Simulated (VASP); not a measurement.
# Driving VASP from ASE on CuO (Tenorite)

Do ASE scripts that read CuO (Tenorite) from different structure formats give one answer, and do several routes find one equilibrium volume? All runs use LDA. Left out of this account: 1 further run (self-consistent run: a reference on another mesh). The start is a cell from a database of measured crystal structures.

Main program and level: VASP 6.6.1; LDA, no spin polarisation; plane waves and PAW (Cu, O).

## 1. The structure

Symmetry: C2/c, No. 15, monoclinic system. Conventional cell: a = 4.684 Å, b = 3.423 Å, c = 5.129 Å, α = 90.00°, β = 99.54°, γ = 90.00°. Nearest to Cu lie 4 O at 1.95 to 1.96 Å. O has 4 Cu at 1.95 to 1.96 Å nearest. Farther neighbours and most contacts between anions are not listed.

Coordinates:

```cif
data_structure
_symmetry_space_group_name_H-M 'P 1'
_symmetry_Int_Tables_number 1
_cell_length_a 2.9005
_cell_length_b 2.9005
_cell_length_c 5.1288
_cell_angle_alpha 97.690
_cell_angle_beta 97.690
_cell_angle_gamma 72.315
_cell_volume 40.54
loop_
_atom_site_label
_atom_site_type_symbol
_atom_site_fract_x
_atom_site_fract_y
_atom_site_fract_z
_atom_site_occupancy
Cu1 Cu 0.00000 0.50000 0.00000 1
Cu2 Cu 0.50000 0.00000 0.50000 1
O3 O 0.58160 0.41840 0.25000 1
O4 O 0.41840 0.58160 0.75000 1
```

## 2. Total energy, forces and stress (LDA, through ASE)

A single point through ASE, with the structure typed into the script.

run.py reads:

```python
import numpy as np
from ase.calculators.vasp import Vasp
from ase import Atoms
from ase.dft.bandgap import bandgap

atoms = Atoms(['Cu', 'Cu', 'O', 'O'],
              cell=[[2.34185, -1.7113, 0.0], [2.34185, 1.7113, 0.0], [-0.85002743, 0.0, 5.05786939]],
              scaled_positions=[[0.0, 0.5, 0.0], [0.5, 0.0, 0.5], [0.5816, 0.4184, 0.25], [0.4184, 0.5816, 0.75]],
              pbc=True)

calc = Vasp(
    xc='lda',
    pp='LDA',
    prec='Accurate',
    encut=520,
    ediff=1e-06,
    nelm=100,
    ismear=-1,
    sigma=0.05,
    lreal=False,
    algo='Normal',
    nbands=23,
    lasph=True,
    lorbit=11,
    lwave=False,
    lcharg=False,
    kpar=4,
    isif=2,
    pp_version='64',
    setups={'Cu': '', 'O': ''},
    kpts=(11, 11, 6),
    gamma=True,
    txt='vasp.out',
)
atoms.calc = calc

print("energy (eV):", round(atoms.get_potential_energy(), 6))
print("Fermi level (eV):", round(calc.get_fermi_level(), 4))
print("forces (eV/A):")
print(np.round(atoms.get_forces(), 4))
print("stress (GPa, Voigt, tension positive):", np.round(atoms.get_stress() * 160.21766, 3))
gap, p1, p2 = bandgap(calc, direct=False)
print("gap on the mesh (eV):", round(gap, 4))
```

PAW data sets: Cu and O (LDA family, release 64).

Started as:

```sh
> export ASE_VASP_COMMAND="mpirun -np 4 vasp_std"
> python run.py
```

Log:

```text
energy (eV): -23.146402
Fermi level (eV): 5.3887
forces (eV/A):
[[ 0.     -0.      0.    ]
 [ 0.     -0.      0.    ]
 [ 0.      0.4298  0.    ]
 [-0.     -0.4298  0.    ]]
stress (GPa, Voigt, tension positive): [ 9.676  5.271 11.45  -0.    -0.253 -0.   ]
gap on the mesh (eV): 0.0
```

It took 27 s on 4 MPI ranks of Intel Xeon 6975P-C (Granite Rapids), shared host; peak memory 1 GiB; 1.7 min of CPU time.

The logs omit lines about the potential files and the build; timing stands in the text.

ASE turned this into the INCAR:

```
ENCUT = 520.000000
SIGMA = 0.050000
EDIFF = 1.00e-06
ALGO = Normal
PREC = Accurate
ISIF = 2
ISMEAR = -1
KPAR = 4
LORBIT = 11
NBANDS = 23
NELM = 100
LASPH = .TRUE.
LCHARG = .FALSE.
LWAVE = .FALSE.
LREAL = .FALSE.
```

The KPOINTS that ASE wrote:

```
KPOINTS created by Atomic Simulation Environment
0
Gamma
11 11 6
0 0 0
```

vasp.out:

```text
[banner, memory and clock lines left out]
running    4 mpi-ranks, on    1 nodes
 distrk:  each k-point on    1 cores,    4 groups
 distr:  one band on    1 cores,    1 groups

 POSCAR found type information on POSCAR CuO
 POSCAR found :  2 types and       4 ions
 LDA part: xc-table for (Slater(with rela. corr.)+CA(PZ))
 , standard interpolation
 POSCAR, INCAR and KPOINTS ok, starting setup
 FFT: planning ... GRIDC
 FFT: planning ... GRID_SOFT
 FFT: planning ... GRID
 WAVECAR not read
 entering main loop
       N       E                     dE             d eps       ncg     rms          rms(c)
DAV:   1     0.292767939770E+03    0.29277E+03   -0.16627E+04  9895   0.237E+03
DAV:   2     0.929634801570E+01   -0.28347E+03   -0.26454E+03  9580   0.418E+02
DAV:   3    -0.278562662952E+02   -0.37153E+02   -0.35214E+02 12452   0.170E+02
DAV:   4    -0.291108696973E+02   -0.12546E+01   -0.12498E+01 11400   0.329E+01
DAV:   5    -0.291315094039E+02   -0.20640E-01   -0.20633E-01 12394   0.371E+00    0.173E+01
DAV:   6    -0.267765509675E+02    0.23550E+01   -0.43705E+01 13707   0.170E+02    0.134E+01
DAV:   7    -0.230786957661E+02    0.36979E+01   -0.11132E+01 11273   0.128E+02    0.264E+00
DAV:   8    -0.232111405708E+02   -0.13244E+00   -0.20196E+00 10332   0.102E+01    0.163E+00
DAV:   9    -0.231607387130E+02    0.50402E-01   -0.71363E-02 16100   0.717E+00    0.467E-01
DAV:  10    -0.231573359860E+02    0.34027E-02   -0.14105E-02 13707   0.172E+00    0.344E-01
DAV:  11    -0.231558999872E+02    0.14360E-02   -0.72703E-03 14427   0.792E-01    0.485E-02
DAV:  12    -0.231559252266E+02   -0.25239E-04   -0.30752E-04 12553   0.214E-01    0.384E-02
DAV:  13    -0.231559137226E+02    0.11504E-04   -0.27820E-05 14933   0.717E-02    0.737E-03
DAV:  14    -0.231559130545E+02    0.66803E-06   -0.36075E-06  9289   0.204E-02
   1 F= -.23155913E+02 E0= -.23146402E+02  d E =-.190227E-01
```

OUTCAR, selected parts (step 2):

```text
ion  position               nearest neighbor table
   1  0.000  0.500  0.000-   3 1.95   4 1.95   4 1.96   3 1.96
   2  0.500  0.000  0.500-   4 1.95   3 1.95   4 1.96   3 1.96
   3  0.582  0.418  0.250-   2 1.95   1 1.95   2 1.96   1 1.96
   4  0.418  0.582  0.750-   1 1.95   2 1.95   2 1.96   1 1.96

  LATTYP: Found a base centered monoclinic cell.
 ALAT       =     4.6837000000
 B/A-ratio  =     0.7307470589
 C/A-ratio  =     1.0950317048
 COS(beta)  =    -0.1657361236

 Subroutine GETGRP returns: Found  4 space group operations
 (whereof  2 operations were pure point group operations)

The static configuration has the point symmetry S_2 .
 The point group associated with its full space group is C_2h.

 Found    204 irreducible k-points:

   k-points           NKPTS =    204   k-points in BZ     NKDIM =    204   number of bands    NBANDS=     23

   dimension x,y,z NGX =    24 NGY =   24 NGZ =   40
   dimension x,y,z NGXF=    48 NGYF=   48 NGZF=   80

   ENCUT  =  520.0 eV  38.22 Ry    6.18 a.u.   5.39  5.39  9.54*2*pi/ulx,y,z

   NELECT =      34.0000    total number of electrons

 k-points in reciprocal lattice and weights: KPOINTS created by Atomic Simulation Env
   0.00000000  0.00000000  0.00000000       0.001
   0.09090909  0.00000000  0.00000000       0.006
   0.18181818  0.00000000  0.00000000       0.006
   0.27272727 -0.00000000 -0.00000000       0.006
   0.36363636  0.00000000 -0.00000000       0.006
   0.45454545  0.00000000  0.00000000       0.006
   0.09090909  0.09090909  0.00000000       0.003
   0.18181818  0.09090909  0.00000000       0.006
   0.27272727  0.09090909 -0.00000000       0.006
[...]
0.45454545  0.45454545  0.50000000       0.003
  -0.45454545  0.45454545  0.50000000       0.003

 average (electrostatic) potential at core
       1 -66.5586       2 -66.5586       3 -71.5097       4 -71.5097

 E-fermi :   5.3887

 k-point     1 :       0.0000    0.0000    0.0000
  band No.  band energies     occupation
    ...
     12       2.7559      2.00000
     13       2.9807      2.00000
     14       3.1572      2.00000
     15       3.2133      2.00000
     16       3.7353      2.00000
     17       5.6118      0.02282
     18       6.3239      0.00000
     19       7.1314      0.00000
     20      11.3622      0.00000
     21      13.4739      0.00000
    ...

 k-point     2 :       0.0909    0.0000    0.0000
  band No.  band energies     occupation
    ...
     12       2.9519      2.00000
     13       3.1311      2.00000
     14       3.2158      2.00000
     15       3.2232      2.00000
     16       3.7360      2.00000
     17       5.5201      0.13459
     18       6.2369      0.00000
     19       7.4574      0.00000
     20      11.7321      0.00000
     21      13.2749      0.00000
    ...

 k-point     3 :       0.1818    0.0000    0.0000
  band No.  band energies     occupation
    ...
     13       3.1608      2.00000
     14       3.4141      2.00000
     15       3.4435      2.00000
     16       3.7316      2.00000
     17       5.3460      1.40284
     18       6.0827      0.00000
     19       8.2665      0.00000
     20      12.6395      0.00000
     21      12.7027      0.00000
     22      16.4421      0.00000
    ...

  Total       -2.4484173     -1.3337832     -2.8971656      0.0000000      0.0000000      0.0640768
  in kB      -96.7638596    -52.7124245   -114.4988349      0.0000000      0.0000000      2.5323770
  external PRESSURE =     -87.9917063 kB  Pullay stress =       0.0000000 kB

  energy-cutoff  :      520.00
  volume of cell :       40.54
      direct lattice vectors                 reciprocal lattice vectors
     2.341850000 -1.711300000  0.000000000     0.213506416 -0.292175539  0.035881968
     2.341850000  1.711300000  0.000000000     0.213506416  0.292175539  0.035881968
    -0.850027430  0.000000000  5.057869390     0.000000000  0.000000000  0.197711709

 POSITION                                       TOTAL-FORCE (eV/Angst)
 -----------------------------------------------------------------------------------
      1.17092      0.85565      0.00000         0.000000     -0.000000      0.000000
      0.74591     -0.85565      2.52893         0.000000     -0.000000      0.000000
      2.12934     -0.27928      1.26447         0.000000      0.429807      0.000000
      1.70433      0.27928      3.79340        -0.000000     -0.429807      0.000000
 -----------------------------------------------------------------------------------
    total drift:                                0.000000      0.000000     -0.000000

  FREE ENERGIE OF THE ION-ELECTRON SYSTEM (eV)
  ---------------------------------------------------
  free  energy   TOTEN  =       -23.1559130545 eV

  energy  without entropy=      -23.1368903188  energy(sigma->0) =      -23.14640169

 total charge
# of ion       s       p       d       tot
------------------------------------------
    1        0.386   0.395   9.144   9.926
    2        0.386   0.395   9.144   9.926
    3        1.564   3.357   0.000   4.922
    4        1.564   3.357   0.000   4.922
--------------------------------------------------
tot          3.901   7.504  18.289  29.695

[... 3 further parts left out ...]
```

This run has no spin polarisation, although Cu can carry a moment. At this level the cell is under a tension of 8.8 GPa, so at these settings it is away from equilibrium. Oxides and halides of Cu are often magnetic insulators, and a metal at this level, without U or exact exchange, may be an artefact.

This step gave:

```yaml
scf_cycles: 14
electrons: 34
bands: 23
irreducible_k_points: 204
symmetry_operations: 4
free_energy_toten: -23.16 eV
energy_at_zero_smearing: -23.15 eV
fermi_energy: 5.389 eV
pressure: -8.799 GPa
metallic: yes
```

Force by atom:

```tsv
atom	x (eV/Å)	y (eV/Å)	z (eV/Å)	size
Cu1	0.000	0.000	0.000	0.000
Cu2	0.000	0.000	0.000	0.000
O3	0.000	0.430	0.000	0.430
O4	0.000	-0.430	0.000	0.430
```

The pressure is -8.80 GPa and the largest force 0.430 eV/Å, so the cell is not at a minimum at these settings.

## 3. Self-consistent run (LDA, through ASE)

System of this step: CuO (Tenorite). It takes space group C2/c (No. 15, monoclinic). The conventional cell has a = 4.684 Å, b = 3.423 Å, c = 5.129 Å, α = 90.00°, β = 99.54°, γ = 90.00°. Nearest to Cu lie 4 O at 1.95 to 1.96 Å. Nearest to O lie 4 Cu at 1.95 to 1.96 Å. Farther neighbours and most contacts between anions are not listed.

The single point through ASE, with the structure read from a CIF with its space group. The file expands to the conventional cell of 8 atoms, on a 4×6×4 mesh.

Edit run.py of step 2 so:

```diff
@@ -2,9 +2,6 @@
 from ase.calculators.vasp import Vasp
-from ase import Atoms
+from ase.io import read
 from ase.dft.bandgap import bandgap
 
-atoms = Atoms(['Cu', 'Cu', 'O', 'O'],
-              cell=[[2.34185, -1.7113, 0.0], [2.34185, 1.7113, 0.0], [-0.85002743, 0.0, 5.05786939]],
-              scaled_positions=[[0.0, 0.5, 0.0], [0.5, 0.0, 0.5], [0.5816, 0.4184, 0.25], [0.4184, 0.5816, 0.75]],
-              pbc=True)
+atoms = read('CuO.cif')
 
@@ -21,3 +18,3 @@
     algo='Normal',
-    nbands=23,
+    nbands=42,
     lasph=True,
@@ -30,3 +27,3 @@
     setups={'Cu': '', 'O': ''},
-    kpts=(11, 11, 6),
+    kpts=(4, 6, 4),
     gamma=True,
```

CuO.cif reads:

```cif
data_CuO
_cell_length_a 4.68370000
_cell_length_b 3.42260000
_cell_length_c 5.12880000
_cell_angle_alpha 90.00000000
_cell_angle_beta 99.54000000
_cell_angle_gamma 90.00000000
_space_group_name_H-M_alt 'C2/c'
_space_group_name_Hall '-C 2yc'
_space_group_IT_number 15
loop_
_space_group_symop_operation_xyz
'x,y,z'
'-x,-y,-z'
'-x,y,-z+1/2'
'x,-y,z+1/2'
'x+1/2,y+1/2,z'
'-x+1/2,-y+1/2,-z'
'-x+1/2,y+1/2,-z+1/2'
'x+1/2,-y+1/2,z+1/2'
loop_
_atom_site_label
_atom_site_type_symbol
_atom_site_symmetry_multiplicity
_atom_site_Wyckoff_symbol
_atom_site_fract_x
_atom_site_fract_y
_atom_site_fract_z
_atom_site_occupancy
Cu1 Cu 4 c 0.7500000000 0.7500000000 0.0000000000 1
O1 O 4 e 0.5000000000 0.9184000000 0.2500000000 1
```

Log:

```text
energy (eV): -46.299742
Fermi level (eV): 5.3886
forces (eV/A):
[[-0.      0.      0.    ]
 [-0.      0.      0.    ]
 [-0.      0.      0.    ]
 [-0.      0.      0.    ]
 [ 0.      0.4373 -0.    ]
 [-0.     -0.4373 -0.    ]
 [ 0.      0.4373 -0.    ]
 [ 0.     -0.4373  0.    ]]
stress (GPa, Voigt, tension positive): [ 9.79   5.299 11.508 -0.    -0.387 -0.   ]
gap on the mesh (eV): 0.0
```

Run time: 34 s. Hardware: 4 MPI ranks; peak memory 0.87 GiB.

The INCAR that ASE wrote:

```
ENCUT = 520.000000
SIGMA = 0.050000
EDIFF = 1.00e-06
ALGO = Normal
PREC = Accurate
ISIF = 2
ISMEAR = -1
KPAR = 4
LORBIT = 11
NBANDS = 42
NELM = 100
LASPH = .TRUE.
LCHARG = .FALSE.
LWAVE = .FALSE.
LREAL = .FALSE.
```

The KPOINTS that ASE wrote:

```
KPOINTS created by Atomic Simulation Environment
0
Gamma
4 6 4
0 0 0
```

vasp.out:

```text
[banner, memory and clock lines left out]
running    4 mpi-ranks, on    1 nodes
 distrk:  each k-point on    1 cores,    4 groups
 distr:  one band on    1 cores,    1 groups

 POSCAR found type information on POSCAR CuO
 POSCAR found :  2 types and       8 ions
 LDA part: xc-table for (Slater(with rela. corr.)+CA(PZ))
 , standard interpolation
 POSCAR, INCAR and KPOINTS ok, starting setup
 FFT: planning ... GRIDC
 FFT: planning ... GRID_SOFT
 FFT: planning ... GRID
 WAVECAR not read
 entering main loop
       N       E                     dE             d eps       ncg     rms          rms(c)
DAV:   1     0.788612508231E+03    0.78861E+03   -0.31142E+04  3392   0.262E+03
DAV:   2     0.104690750781E+03   -0.68392E+03   -0.65176E+03  3390   0.550E+02
DAV:   3    -0.455633699247E+02   -0.15025E+03   -0.14233E+03  4526   0.268E+02
DAV:   4    -0.580677334811E+02   -0.12504E+02   -0.12159E+02  5206   0.836E+01
DAV:   5    -0.582617421300E+02   -0.19401E+00   -0.19333E+00  5062   0.138E+01    0.244E+01
DAV:   6    -0.532692319332E+02    0.49925E+01   -0.10464E+02  5098   0.186E+02    0.186E+01
DAV:   7    -0.459968645601E+02    0.72724E+01   -0.24273E+01  4192   0.139E+02    0.406E+00
DAV:   8    -0.464306026775E+02   -0.43374E+00   -0.58432E+00  4108   0.134E+01    0.243E+00
DAV:   9    -0.463308194303E+02    0.99783E-01   -0.21286E-01  5842   0.924E+00    0.785E-01
DAV:  10    -0.463217945128E+02    0.90249E-02   -0.42933E-02  5224   0.297E+00    0.568E-01
DAV:  11    -0.463179801092E+02    0.38144E-02   -0.24388E-02  5112   0.105E+00    0.109E-01
DAV:  12    -0.463180011406E+02   -0.21031E-04   -0.15057E-03  4494   0.432E-01    0.676E-02
DAV:  13    -0.463179924292E+02    0.87114E-05   -0.18165E-04  5776   0.215E-01    0.169E-02
DAV:  14    -0.463179868149E+02    0.56142E-05   -0.53625E-05  4520   0.880E-02    0.205E-03
DAV:  15    -0.463179869167E+02   -0.10174E-06   -0.96177E-07  2090   0.156E-02
   1 F= -.46317987E+02 E0= -.46299742E+02  d E =-.364897E-01
```

Parts of OUTCAR (step 3):

```text
  LATTYP: Found a simple monoclinic cell.
 ALAT       =     4.6837000000
 B/A-ratio  =     0.7307470589
 C/A-ratio  =     1.0950317057
 COS(beta)  =    -0.1657361228

 Found     40 irreducible k-points:

   k-points           NKPTS =     40   k-points in BZ     NKDIM =     40   number of bands    NBANDS=     42

   dimension x,y,z NGX =    36 NGY =   28 NGZ =   40
   dimension x,y,z NGXF=    72 NGYF=   56 NGZF=   80

   ENCUT  =  520.0 eV  38.22 Ry    6.18 a.u.   8.71  6.36  9.54*2*pi/ulx,y,z

   NELECT =      68.0000    total number of electrons

 E-fermi :   5.3886

 k-point     1 :       0.0000    0.0000    0.0000
  band No.  band energies     occupation
    ...
     29       3.2443      2.00000
     30       3.6844      2.00000
     31       3.7371      2.00000
     32       4.1685      2.00000
     33       4.7396      2.00000
     34       5.6119      0.02270
     35       6.3240      0.00000
     36       6.4474      0.00000
     37       7.1322      0.00000
     38       8.6507      0.00000
    ...

 k-point     2 :       0.2500    0.0000   -0.0000
  band No.  band energies     occupation
    ...
     29       3.5426      2.00000
     30       3.6856      2.00000
     31       3.7590      2.00000
     32       3.9493      2.00000
     33       4.6329      2.00000
     34       5.5737      0.04813
     35       5.8361      0.00026
     36       6.2199      0.00000
     37       7.9806      0.00000
     38       9.2923      0.00000
    ...

  Total       -4.9542449     -2.6814492     -5.8238779      0.0000000      0.0000000      0.1960851
  in kB      -97.8983174    -52.9867559   -115.0826926      0.0000000      0.0000000      3.8747379
  external PRESSURE =     -88.6559220 kB  Pullay stress =       0.0000000 kB

  energy-cutoff  :      520.00
  volume of cell :       81.08
      direct lattice vectors                 reciprocal lattice vectors
     4.683700000  0.000000000  0.000000000     0.213506416  0.000000000  0.035881968
     0.000000000  3.422600000  0.000000000     0.000000000  0.292175539  0.000000000
    -0.850027427  0.000000000  5.057869395     0.000000000  0.000000000  0.197711709

 POSITION                                       TOTAL-FORCE (eV/Angst)
 -----------------------------------------------------------------------------------
      3.51277      2.56695      0.00000        -0.000000      0.000000      0.000000
      1.17092      0.85565      0.00000        -0.000000      0.000000      0.000000
      0.74591      2.56695      2.52893        -0.000000      0.000000      0.000000
      3.08776      0.85565      2.52893        -0.000000      0.000000      0.000000
      2.12934      3.14332      1.26447         0.000000      0.437316     -0.000000
      1.70433      0.27928      3.79340        -0.000000     -0.437316     -0.000000
     -0.21251      1.43202      1.26447         0.000000      0.437316     -0.000000
     -0.63752      1.99058      3.79340         0.000000     -0.437316      0.000000
 -----------------------------------------------------------------------------------
    total drift:                                0.000000     -0.000000      0.000000

  FREE ENERGIE OF THE ION-ELECTRON SYSTEM (eV)
  ---------------------------------------------------
  free  energy   TOTEN  =       -46.3179869167 eV

  energy  without entropy=      -46.2814972511  energy(sigma->0) =      -46.29974208

 total charge
# of ion       s       p       d       tot
------------------------------------------
    1        0.386   0.395   9.145   9.926
    2        0.386   0.395   9.145   9.926
    3        0.386   0.395   9.145   9.926
    4        0.386   0.395   9.145   9.926
    5        1.564   3.357   0.000   4.922
    6        1.564   3.357   0.000   4.922
    7        1.564   3.357   0.000   4.922
    8        1.564   3.357   0.000   4.922
--------------------------------------------------
tot          7.803  15.009  36.578  59.390

[... 2 parts as in an earlier step ...]

[... 7 further parts left out ...]
```

The k-mesh is coarse for a metal. At this level the cell is under a tension of 8.9 GPa, so at these settings it is away from equilibrium.

This step gave:

```
SCF cycles              : 15
electrons               : 68
bands                   : 42
irreducible k-points    : 40
free energy (TOTEN)     : -46.32 eV
energy at zero smearing : -46.30 eV
pressure                : -8.866 GPa
```

Force by atom:

```tsv
atom	x (eV/Å)	y (eV/Å)	z (eV/Å)	size
Cu1	0.000	0.000	0.000	0.000
Cu2	0.000	0.000	0.000	0.000
Cu3	0.000	0.000	0.000	0.000
Cu4	0.000	0.000	0.000	0.000
O5	0.000	0.437	0.000	0.437
O6	0.000	-0.437	0.000	0.437
O7	0.000	0.437	0.000	0.437
O8	0.000	-0.437	0.000	0.437
```

The energy lies -0.87 meV an atom from the first script, since this cell and mesh sample the zone at other points.

(Part 1 of 3 ends here.)

[Lines on the potential files, build, host, timing and source positions are cut from VASP's logs without a mark.]

[Logs are printed without paths, hosts, clocks, repeated set-up lines and the standing remarks that a program may print on its own settings, such as how far it seeks lower states.]

[Hosts, paths, dates, database ids (printed as entryN), source tags and the programs' standing remarks are cut or masked in the printed files.]

[A measured line is paired with the nearest computed mode of its activity, which favours agreement.]

[In band tables of VASP the shares of atoms and orbitals are scaled to a sum of 1 inside the atoms' spheres.]
